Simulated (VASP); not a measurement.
Computed with r2SCAN meta-GGA, VASP's PBE PAW potentials (set 64) (plane waves; VASP).

A VASP calculation is set up with these files.

**KPOINTS**
```
K-points
0
Gamma
6 6 3
```

### INCAR
```
# general
SYSTEM =Br
PREC   =Accurate
ENCUT  =400   # plane-wave cut-off (eV)
LREAL  =F   # projection in real space or not
LASPH  =T   # aspherical one-centre terms

# electronic loop
EDIFF  =1E-7   # SCF stop (eV)
NELM   =100
ALGO   =Normal
LMAXMIX=4   # l cut-off of mixed one-centre charges
LMIXTAU=T

# smearing
ISMEAR =-5

# functional
METAGGA=R2SCAN

# ions
ISIF   =2   # forces and stress, cell fixed

# output
LWAVE  =F
LCHARG =F
LORBIT =11   # lm-projected
NEDOS  =601   # DOS grid

# other
LEFG   =T
```

KPOINTS_OPT:
```
k-points along high-symmetry lines
5
Line-mode
Reciprocal
  0.000000   0.000000   0.000000 ! GAMMA
  0.500000   0.500000   0.000000 ! Y

  0.500000   0.500000   0.000000 ! Y
  0.268056   0.731944   0.000000 ! F_0

 -0.268056   0.268056   0.000000 ! DELTA_0
  0.000000   0.000000   0.000000 ! GAMMA

  0.000000   0.000000   0.000000 ! GAMMA
  0.000000   0.000000   0.500000 ! Z

  0.000000   0.000000   0.500000 ! Z
 -0.268056   0.268056   0.500000 ! B_0

  0.268056   0.731944   0.500000 ! G_0
  0.500000   0.500000   0.500000 ! T

  0.500000   0.500000   0.500000 ! T
  0.500000   0.500000   0.000000 ! Y

  0.000000   0.000000   0.000000 ! GAMMA
  0.000000   0.500000   0.000000 ! S

  0.000000   0.500000   0.000000 ! S
  0.000000   0.500000   0.500000 ! R

  0.000000   0.500000   0.500000 ! R
  0.000000   0.000000   0.500000 ! Z

  0.000000   0.000000   0.500000 ! Z
  0.500000   0.500000   0.500000 ! T
```

File POSCAR:
```
Br
1
    8.2396006173    -2.0743148076     0.0000000000
    8.2396006173     2.0743148076     0.0000000000
    0.0000000000     0.0000000000     8.8526661804
Br
4
Direct
  0.8613774067   0.1386225933   0.1160655903
  0.6386225933   0.3613774067   0.6160655903
  0.1386225933   0.8613774067   0.8839344097
  0.3613774067   0.6386225933   0.3839344097
```

POTCAR, in this order: Br (PBE.64 set). Program: vasp_std.

What VASP printed:

### OUTCAR
```
 ion  position               nearest neighbor table
   1  0.861  0.139  0.116-   3 2.35
   2  0.639  0.361  0.616-   4 2.35
   3  0.139  0.861  0.884-   1 2.35
   4  0.361  0.639  0.384-   2 2.35
  LATTYP: Found a base centered orthorhombic cell.
 ALAT       =     4.1486296152
 B/A-ratio  =     3.9722035378
 C/A-ratio  =     2.1338772080
 Subroutine PRICEL returns:
 Original cell was already a primitive cell.
 Subroutine GETGRP returns: Found  8 space group operations
The static configuration has the point symmetry C_2h.
 The point group associated with its full space group is D_2h.
The dynamic configuration has the point symmetry C_2h.
 Subroutine INISYM returns: Found  8 space group operations
 Subroutine IBZKPT returns following result:
 Found     26 irreducible k-points:

 Following reciprocal coordinates:
            Coordinates               Weight
  0.000000  0.000000  0.000000      1.000000
  0.166667  0.000000  0.000000      4.000000
  0.333333  0.000000  0.000000      4.000000
  0.500000  0.000000  0.000000      2.000000
...
```

### OSZICAR
```
       N       E                     dE             d eps       ncg     rms          rms(c)
DAV:   1     0.154459667989E+03    0.15446E+03   -0.84668E+03   936   0.945E+02
DAV:   2    -0.329116705330E+02   -0.18737E+03   -0.18549E+03  1488   0.187E+02
DAV:   3    -0.591624017998E+02   -0.26251E+02   -0.26204E+02  1214   0.844E+01
DAV:   4    -0.594967822541E+02   -0.33438E+00   -0.33414E+00  1034   0.113E+01
DAV:   5    -0.595010780776E+02   -0.42958E-02   -0.42955E-02  1238   0.124E+00    0.988E+00
DAV:   6    -0.572045410170E+02    0.22965E+01   -0.48950E-01   982   0.635E+00    0.687E+00
DAV:   7    -0.479721947930E+02    0.92323E+01   -0.49552E+00   950   0.123E+01    0.283E+00
DAV:   8    -0.514194122572E+02   -0.34472E+01   -0.10353E+00   964   0.727E+00    0.897E-01
DAV:   9    -0.523325811926E+02   -0.91317E+00   -0.36353E-01   952   0.363E+00    0.851E-01
DAV:  10    -0.527201723277E+02   -0.38759E+00   -0.89457E-02   936   0.296E+00    0.272E-01
DAV:  11    -0.528487934419E+02   -0.12862E+00   -0.58020E-02   936   0.225E+00    0.267E-01
DAV:  12    -0.528468348045E+02    0.19586E-02   -0.50849E-03   944   0.761E-01    0.103E-01
DAV:  13    -0.528534014347E+02   -0.65666E-02   -0.15364E-02   936   0.123E+00    0.497E-02
DAV:  14    -0.528511248688E+02    0.22766E-02   -0.11420E-03  1152   0.327E-01    0.198E-02
DAV:  15    -0.528523923432E+02   -0.12675E-02   -0.14697E-04  1002   0.140E-01    0.163E-02
DAV:  16    -0.528570421534E+02   -0.46498E-02   -0.23250E-03   936   0.522E-01    0.282E-02
DAV:  17    -0.528576980979E+02   -0.65594E-03   -0.22385E-03   936   0.528E-01    0.230E-02
DAV:  18    -0.528580297278E+02   -0.33163E-03   -0.45187E-04   936   0.249E-01    0.169E-02
DAV:  19    -0.528583403987E+02   -0.31067E-03   -0.37704E-04   936   0.204E-01    0.119E-02
DAV:  20    -0.528586893835E+02   -0.34898E-03   -0.29204E-04   936   0.192E-01    0.182E-02
DAV:  21    -0.528587327668E+02   -0.43383E-04   -0.29954E-05   956   0.679E-02    0.975E-03
DAV:  22    -0.528586888910E+02    0.43876E-04   -0.39575E-05   938   0.809E-02    0.441E-03
DAV:  23    -0.528588245269E+02   -0.13564E-03   -0.44775E-05   936   0.989E-02    0.275E-03
DAV:  24    -0.528588220457E+02    0.24812E-05   -0.12364E-05   954   0.452E-02    0.247E-03
DAV:  25    -0.528588315918E+02   -0.95461E-05   -0.30574E-06   942   0.224E-02    0.166E-03
DAV:  26    -0.528588319772E+02   -0.38538E-06   -0.17525E-06   940   0.178E-02    0.248E-04
DAV:  27    -0.528588328606E+02   -0.88340E-06   -0.31618E-07   872   0.749E-03    0.216E-04
DAV:  28    -0.528588332713E+02   -0.41064E-06   -0.26331E-07   846   0.716E-03    0.137E-04
DAV:  29    -0.528588333618E+02   -0.90529E-07   -0.79155E-08   532   0.345E-03
   1 F= -.52858833E+02 E0= -.52858833E+02  d E =0.000000E+00
       N       E                     dE             ncg
       N       E                     dE             ncg
       N       E                     dE             ncg
```

### OUTCAR
```
------------------------ aborting loop because EDIFF is reached ----------------------------------------
  FORCE on cell =-STRESS in cart. coord.  units (eV):
  Direction    XX          YY          ZZ          XY          YZ          ZX
  --------------------------------------------------------------------------------------
  Total       -0.0603913      0.0044672      0.0617012      0.0000000      0.0000000      0.0000000
  in kB       -0.3197423      0.0236518      0.3266777      0.0000000      0.0000000      0.0000000
  external PRESSURE =       0.0101957 kB  Pullay stress =       0.0000000 kB
  volume of cell :      302.61
      direct lattice vectors                 reciprocal lattice vectors
     8.239600617 -2.074314808  0.000000000     0.060682553 -0.241043451  0.000000000
     8.239600617  2.074314808  0.000000000     0.060682553  0.241043451  0.000000000
     0.000000000  0.000000000  8.852666180     0.000000000  0.000000000  0.112960319
 POSITION                                       TOTAL-FORCE (eV/Angst)
 -----------------------------------------------------------------------------------
      8.23960     -1.49922      1.02749         0.000000     -0.008579      0.009463
      8.23960     -0.57509      5.45382         0.000000      0.008579      0.009463
      8.23960      1.49922      7.82518         0.000000      0.008579     -0.009463
      8.23960      0.57509      3.39884         0.000000     -0.008579     -0.009463
 -----------------------------------------------------------------------------------
    total drift:                               -0.000000     -0.000000      0.000000
  FREE ENERGIE OF THE ION-ELECTRON SYSTEM (eV)
  ---------------------------------------------------
  free  energy   TOTEN  =       -52.8588333618 eV

  energy  without entropy=      -52.8588333618  energy(sigma->0) =      -52.85883336

 total charge

# of ion       s       p       d       tot
------------------------------------------
    1        1.637   3.109   0.035   4.781
    2        1.637   3.109   0.035   4.781
    3        1.637   3.109   0.035   4.781
    4        1.637   3.109   0.035   4.781
--------------------------------------------------
tot          6.549  12.436   0.140  19.125

 Electric field gradients after diagonalization (V/A^2)
 (convention: |V_zz| > |V_xx| > |V_yy|)
----------------------------------------------------------------------
 ion       V_xx      V_yy      V_zz     asymmetry (V_yy - V_xx)/ V_zz
----------------------------------------------------------------------
   1    -564.905  -374.258   939.162       0.203
   2    -564.905  -374.258   939.162       0.203
   3    -564.905  -374.258   939.162       0.203
   4    -564.905  -374.258   939.162       0.203
```
(Selected blocks of OUTCAR.)

The structure comes from a Br entry (Cmce) of the Crystallography Open Database whose long axis is far too long for solid bromine. It was relaxed first, which changed the volume by -7 % but left the flat layers of Br₂ molecules 8.24 Å apart. The cell is thus a hypothetical stack of well-separated layers, not the real crystal.
